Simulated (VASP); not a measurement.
# ZnAg in VASP: a series of runs, part 2 of 2

VASP 6.6.1. The steps go on from the part before.

## 3. Single point, PBE

Contents of INCAR:

```
ALGO = Normal
EDIFF = 1E-7
ENCUT = 520
GGA = PE
ISIF = 2
ISMEAR = -1
LASPH = True
LCHARG = False
LREAL = False
LWAVE = False
NBANDS = 44
NELM = 100
PREC = Accurate
SIGMA = 0.1
```

Contents of KPOINTS:

```
k-points
0
Gamma
  5 5 1
```

Contents of POSCAR:

```
ZnAg
1.0
   -3.0165140000      0.0000000000      0.0000000000
   -0.0184300000      3.0949690000      0.0000000000
    0.0000000000      0.0000000000    -19.6516030000
Zn Ag
3 3
Direct
    0.3499331325      0.4535977582      0.9541532566
    0.5073057281      0.3850335819      0.8046420437
    0.4827841468      0.3082942026      0.6687394916
    0.0001006403      0.9103861783      0.8786775817
    0.0281688422      0.8522676641      0.7285388882
    0.9883220323      0.7950489973      0.5796496601
```

Potentials or basis: VASP PAW PBE potentials, release 64 (Zn, Ag).

On the command line:

```console
$ cat potpaw_PBE.64/Zn/POTCAR potpaw_PBE.64/Ag/POTCAR > POTCAR
$ mpirun -np 1 vasp_std > vasp.out
```

OUTCAR:

```text
EDIFF = 1E-7
   ENCUT = 520
   GGA = PE
   ISIF = 2
   ISMEAR = -1
   LASPH = True
   LREAL = False
   NELM = 100
   PREC = Accurate

 ion  position               nearest neighbor table
   1  0.350  0.454  0.954-   4 2.30   4 2.48   4 2.84   4 2.97   2 2.98
   2  0.507  0.385  0.805-   5 2.53   4 2.54   4 2.58   5 2.61   4 2.65   4 2.66   5 2.66   3 2.68
                             5 2.72   1 2.98
   3  0.483  0.308  0.669-   5 2.30   5 2.46   5 2.46   5 2.64   2 2.68   6 2.74   6 2.77   6 2.80
                             6 2.81
   4  0.000  0.910  0.879-   1 2.30   1 2.48   2 2.54   2 2.58   2 2.65   2 2.66   1 2.84   5 2.96
                             1 2.97
   5  0.028  0.852  0.729-   3 2.30   3 2.46   3 2.46   2 2.53   2 2.61   3 2.64   2 2.66   2 2.72
                             6 2.93   4 2.96
   6  0.988  0.795  0.580-   3 2.74   3 2.77   3 2.80   3 2.81   5 2.93

  LATTYP: Found a simple monoclinic cell.
 ALAT       =     3.0165140000
 B/A-ratio  =     6.5146732288
 C/A-ratio  =     1.0260266895
 COS(beta)  =    -0.0059547198

  Lattice vectors:

 A1 = (  -3.0165140000,   0.0000000000,   0.0000000000)
[... 174 lines left out ...]

 val. band max:        1.4264382735   @ k =  -0.4000   0.2000   0.0000
 cond. band min:       1.4481030712   @ k =   0.4000   0.2000   0.0000
 fundamental gap:      0.0216647977
 Fermi energy:         1.4404708427

 k-point     1 :       0.0000    0.0000    0.0000
  band No.  band energies     occupation
      1      -9.0287      2.00000
      2      -7.5165      2.00000
      3      -7.3989      2.00000
      4      -7.2225      2.00000
      5      -6.8909      2.00000
      6      -6.7608      2.00000
[... 600 lines left out ...]
     43       8.0706      0.00000
     44       8.1857      0.00000

------------------------ aborting loop because EDIFF is reached ----------------------------------------

  FORCE on cell =-STRESS in cart. coord.  units (eV):
  Direction    XX          YY          ZZ          XY          YZ          ZX
  --------------------------------------------------------------------------------------
  -------------------------------------------------------------------------------------
  Total       10.6577356     11.8985200     10.7579088      0.6195208      3.7607543      1.3318838
  in kB       93.0713246    103.9067821     93.9461115      5.4101190     32.8417216     11.6310059
  external PRESSURE =      96.9747394 kB  Pullay stress =       0.0000000 kB

 VOLUME and BASIS-vectors are now :
 -----------------------------------------------------------------------------
  energy-cutoff  :      520.00
  volume of cell :      183.47
      direct lattice vectors                 reciprocal lattice vectors
    -3.016514000  0.000000000  0.000000000    -0.331508490 -0.001974075  0.000000000
    -0.018430000  3.094969000  0.000000000     0.000000000  0.323105013  0.000000000
     0.000000000  0.000000000-19.651603000     0.000000000  0.000000000 -0.050886434

 POSITION                                       TOTAL-FORCE (eV/Angst)
 -----------------------------------------------------------------------------------
     -1.06394      1.40387    -18.75064        -1.439055     -0.849072     -1.680108
     -1.53739      1.19167    -15.81251        -0.126485     -0.074406     -0.208737
     -1.46201      0.95416    -13.14180        -1.134004      1.141933      2.825205
     -0.01708      2.81762    -17.26742         1.347744      0.548955      0.316436
     -0.10068      2.63774    -14.31696         1.325151     -0.824567     -1.473264
     -2.99594      2.46065    -11.39104         0.026648      0.057157      0.220468
 -----------------------------------------------------------------------------------
    total drift:                                0.000158     -0.001573     -0.001164

  FREE ENERGIE OF THE ION-ELECTRON SYSTEM (eV)
  ---------------------------------------------------
  free  energy   TOTEN  =        -9.0124906778 eV

  energy  without entropy=       -8.9423614526  energy(sigma->0) =       -8.97742607
```

OSZICAR:

```text
N       E                     dE             d eps       ncg     rms          rms(c)
DAV:   1     0.562859806764E+03    0.56286E+03   -0.32639E+04  1144   0.175E+03
DAV:   2     0.419431441371E+02   -0.52092E+03   -0.49276E+03  1144   0.426E+02
DAV:   3    -0.923503385520E+01   -0.51178E+02   -0.50488E+02  1240   0.144E+02
DAV:   4    -0.104302860594E+02   -0.11953E+01   -0.11929E+01  1260   0.247E+01
[... 16 lines left out ...]
DAV:  21    -0.901248850814E+01   -0.43027E-05   -0.28241E-07   760   0.814E-03    0.333E-04
DAV:  22    -0.901248989233E+01   -0.13842E-05   -0.87146E-08   792   0.325E-03    0.245E-04
DAV:  23    -0.901249036328E+01   -0.47095E-06   -0.23363E-08   776   0.574E-04    0.123E-04
DAV:  24    -0.901249066382E+01   -0.30054E-06   -0.35355E-08   760   0.100E-03    0.498E-05
DAV:  25    -0.901249067780E+01   -0.13984E-07   -0.12018E-09   780   0.462E-04
   1 F= -.90124907E+01 E0= -.89774261E+01  d E =-.701292E-01
```

stdout:

```text
POSCAR found type information on POSCAR ZnAg
 POSCAR found :  2 types and       6 ions
 scaLAPACK will be used
 LDA part: xc-table for (Slater+PW92), standard interpolation
 POSCAR, INCAR and KPOINTS ok, starting setup
 FFT: planning ... GRIDC
 FFT: planning ... GRID_SOFT
 FFT: planning ... GRID
 WAVECAR not read
 entering main loop
```

Wall time 2.2 min (1 thread of Intel Xeon Platinum 8259CL at 2.50GHz (Skylake/Cascade Lake), shared host); peak memory 0.31 GiB.

Results:

```yaml
Free_energy: -9.0125 eV
Largest_force: 3.251 eV/Å
Band_gap_on_the_k_mesh: none (metal or under the smearing width)
```

Forces on the atoms (eV/Å):
```
Zn  -1.439 -0.849 -1.680
Zn  -0.126 -0.074 -0.209
Zn  -1.134  1.142  2.825
Ag   1.348  0.549  0.316
Ag   1.325 -0.825 -1.473
Ag   0.027  0.057  0.220
```

Caveat: the k mesh is coarse (spacing up to 0.42 Å⁻¹), so the values aren't converged.

## 4. Single point, PBE

Contents of INCAR:

```
PREC = Accurate
ENCUT = 520
EDIFF = 1E-6
ISMEAR = -1
SIGMA = 0.1
LREAL = False
LASPH = True
NELM = 100
ALGO = Normal
ISIF = 2
LWAVE = False
LCHARG = False
GGA = PE
NBANDS = 44
```

Contents of KPOINTS:

```
Automatic mesh
0
Gamma
  5 5 1
```

Contents of POSCAR:

```
ZnAg
1.0
   -3.0165140000      0.0000000000      0.0000000000
   -0.0184300000      3.0949690000      0.0000000000
    0.0000000000      0.0000000000    -19.6516030000
Zn Ag
3 3
Direct
    0.3682427479      0.4209764298      0.9580798574
    0.5070661608      0.4240275105      0.8021929305
    0.4601420295      0.3423833971      0.6648607241
    0.9737643183      0.8974118965      0.8761720354
    0.0309230059      0.8447813209      0.7289999192
    0.0146755960      0.7909853055      0.5831496291
```

Potentials or basis: VASP PAW PBE potentials, release 64 (Zn, Ag).

On the command line:

```console
$ cat potpaw_PBE.64/Zn/POTCAR potpaw_PBE.64/Ag/POTCAR > POTCAR
$ mpirun -np 1 vasp_std > vasp.out
```

OUTCAR:

```text
PREC = Accurate
   ENCUT = 520
   EDIFF = 1E-6
   ISMEAR = -1
   LREAL = False
   LASPH = True
   NELM = 100
   ISIF = 2
   GGA = PE

 ion  position               nearest neighbor table
   1  0.368  0.421  0.958-   4 2.48   4 2.58   4 2.85   4 2.92
   2  0.507  0.424  0.802-   5 2.41   4 2.50   5 2.51   4 2.59   4 2.61   3 2.71   5 2.72   4 2.72
                             5 2.78
   3  0.460  0.342  0.665-   5 2.38   5 2.38   6 2.51   5 2.63   5 2.65   6 2.71   6 2.71   2 2.71
                             6 2.87
   4  0.974  0.897  0.876-   1 2.48   2 2.50   1 2.58   2 2.59   2 2.61   2 2.72   1 2.85   5 2.90
                             1 2.92
   5  0.031  0.845  0.729-   3 2.38   3 2.38   2 2.41   2 2.51   3 2.63   3 2.65   2 2.72   2 2.78
                             6 2.87   4 2.90
   6  0.015  0.791  0.583-   3 2.51   3 2.71   3 2.71   5 2.87   3 2.87

  LATTYP: Found a simple monoclinic cell.
 ALAT       =     3.0165140000
 B/A-ratio  =     6.5146732288
 C/A-ratio  =     1.0260266895
 COS(beta)  =    -0.0059547198

  Lattice vectors:

 A1 = (  -3.0165140000,   0.0000000000,   0.0000000000)
[... 176 lines left out ...]
 cond. band min:       1.4579963474   @ k =  -0.4000   0.2000   0.0000
 fundamental gap:      0.0453180109
 Fermi energy:         1.4320645849

 k-point     1 :       0.0000    0.0000    0.0000
  band No.  band energies     occupation
      1      -9.0287      2.00000
      2      -7.4482      2.00000
      3      -7.3888      2.00000
      4      -7.2767      2.00000
      5      -6.9010      2.00000
      6      -6.7447      2.00000
[... 600 lines left out ...]
     43       8.0488      0.00000
     44       8.1629      0.00000

------------------------ aborting loop because EDIFF is reached ----------------------------------------

  FORCE on cell =-STRESS in cart. coord.  units (eV):
  Direction    XX          YY          ZZ          XY          YZ          ZX
  --------------------------------------------------------------------------------------
  -------------------------------------------------------------------------------------
  Total        9.9643062     10.6630602     10.9078937      0.7994022      2.1100008      1.0639543
  in kB       87.0157800     93.1178229     95.2558918      6.9809780     18.4261066      9.2912452
  external PRESSURE =      91.7964982 kB  Pullay stress =       0.0000000 kB

 VOLUME and BASIS-vectors are now :
 -----------------------------------------------------------------------------
  energy-cutoff  :      520.00
  volume of cell :      183.47
      direct lattice vectors                 reciprocal lattice vectors
    -3.016514000  0.000000000  0.000000000    -0.331508490 -0.001974075  0.000000000
    -0.018430000  3.094969000  0.000000000     0.000000000  0.323105013  0.000000000
     0.000000000  0.000000000-19.651603000     0.000000000  0.000000000 -0.050886434

 POSITION                                       TOTAL-FORCE (eV/Angst)
 -----------------------------------------------------------------------------------
     -1.11857      1.30291    -18.82780        -0.647007     -0.245844     -0.517249
     -1.53739      1.31235    -15.76438        -0.000908     -1.333316     -0.689690
     -1.39433      1.05967    -13.06558        -1.713538     -0.382215      1.922158
     -2.95391      2.77746    -17.21818         0.294029      0.563922     -0.904458
     -0.10885      2.61457    -14.32602         1.661621      0.980519     -0.702197
     -0.05885      2.44807    -11.45983         0.405803      0.416934      0.891436
 -----------------------------------------------------------------------------------
    total drift:                               -0.000010      0.002328      0.000336

  FREE ENERGIE OF THE ION-ELECTRON SYSTEM (eV)
  ---------------------------------------------------
  free  energy   TOTEN  =        -9.1889113562 eV

  energy  without entropy=       -9.1043236868  energy(sigma->0) =       -9.14661752
```

stdout:

```text
POSCAR found type information on POSCAR ZnAg
 POSCAR found :  2 types and       6 ions
 scaLAPACK will be used
 LDA part: xc-table for (Slater+PW92), standard interpolation
 POSCAR, INCAR and KPOINTS ok, starting setup
 FFT: planning ... GRIDC
 FFT: planning ... GRID_SOFT
 FFT: planning ... GRID
 WAVECAR not read
 entering main loop
```

It took 92 s on 1 thread of Intel Xeon Platinum 8259CL at 2.50GHz (Skylake/Cascade Lake), shared host; peak memory 0.31 GiB.

What came out:

```yaml
Free_energy: -9.1889 eV
Largest_force: 2.603 eV/Å
Band_gap_on_the_k_mesh: none (metal or under the smearing width)
```

Forces on the atoms (eV/Å):
```
Zn  -0.647 -0.246 -0.517
Zn  -0.001 -1.333 -0.690
Zn  -1.714 -0.382  1.922
Ag   0.294  0.564 -0.904
Ag   1.662  0.981 -0.702
Ag   0.406  0.417  0.891
```

Caveat: the k mesh is coarse (spacing up to 0.42 Å⁻¹), so the values aren't converged.
